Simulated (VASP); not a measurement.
OSZICAR of a VASP run on TiN (rock salt):

OSZICAR:
```
       N       E                     dE             d eps       ncg     rms          rms(c)
DAV:   1     0.132377662829E+03    0.13238E+03   -0.81320E+03  3960   0.153E+03
DAV:   2    -0.129820153644E+02   -0.14536E+03   -0.13926E+03  4216   0.395E+02
DAV:   3    -0.242664033730E+02   -0.11284E+02   -0.11040E+02  4780   0.111E+02
DAV:   4    -0.247942817673E+02   -0.52788E+00   -0.50938E+00  5516   0.225E+01
DAV:   5    -0.248094338854E+02   -0.15152E-01   -0.15151E-01  5088   0.333E+00    0.183E+01
RMM:   6    -0.197128381275E+02    0.50966E+01   -0.25198E+01  4927   0.456E+01    0.563E+00
RMM:   7    -0.195353741402E+02    0.17746E+00   -0.23016E+00  4808   0.168E+01    0.447E+00
RMM:   8    -0.196643742075E+02   -0.12900E+00   -0.17051E+00  4972   0.116E+01    0.438E+00
RMM:   9    -0.196088309541E+02    0.55543E-01   -0.50518E-01  4949   0.738E+00    0.863E-01
RMM:  10    -0.196345129750E+02   -0.25682E-01   -0.21724E-01  5404   0.292E+00    0.187E+00
RMM:  11    -0.196319513037E+02    0.25617E-02   -0.10588E-01  4815   0.392E+00    0.420E-01
RMM:  12    -0.196368912679E+02   -0.49400E-02   -0.54925E-02  5943   0.133E+00    0.502E-01
RMM:  13    -0.196384810726E+02   -0.15898E-02   -0.17600E-02  6139   0.666E-01    0.529E-01
RMM:  14    -0.196393464838E+02   -0.86541E-03   -0.71245E-03  5435   0.489E-01    0.625E-01
RMM:  15    -0.196387106998E+02    0.63578E-03   -0.45881E-03  4999   0.776E-01    0.215E-01
RMM:  16    -0.196388006701E+02   -0.89970E-04   -0.40246E-03  4891   0.709E-01    0.124E-01
RMM:  17    -0.196389112672E+02   -0.11060E-03   -0.12337E-03  5627   0.256E-01    0.121E-01
RMM:  18    -0.196388652629E+02    0.46004E-04   -0.87651E-04  4962   0.287E-01    0.230E-02
RMM:  19    -0.196389073229E+02   -0.42060E-04   -0.46631E-04  5035   0.144E-01    0.328E-02
RMM:  20    -0.196389160691E+02   -0.87462E-05   -0.15169E-04  4317   0.832E-02    0.304E-02
RMM:  21    -0.196389185099E+02   -0.24407E-05   -0.63437E-05  3614   0.573E-02
   1 F= -.19638919E+02 E0= -.19638916E+02  d E =-.196389E+02
```

Problem. Which electronic solver shows in the log?

Solution. It is blocked Davidson (ALGO = Normal, or the opening steps of other solvers) and then RMM-DIIS (ALGO = Fast or VeryFast). The INCAR had ALGO = Fast.

Problem. Can the final energy be trusted as converged?

Solution. The run converged. It stopped with EDIFF = 1E-5, NELM = 100, NSW = 20 and EDIFFG = -0.03 after 1 ionic step (PBE GGA, plane waves, VASP's PBE PAW potentials (set 64)).

The compound is TiN in the rock salt structure. It was relaxed first. The electron count is odd and the run is not spin-polarised, which forces a metal.
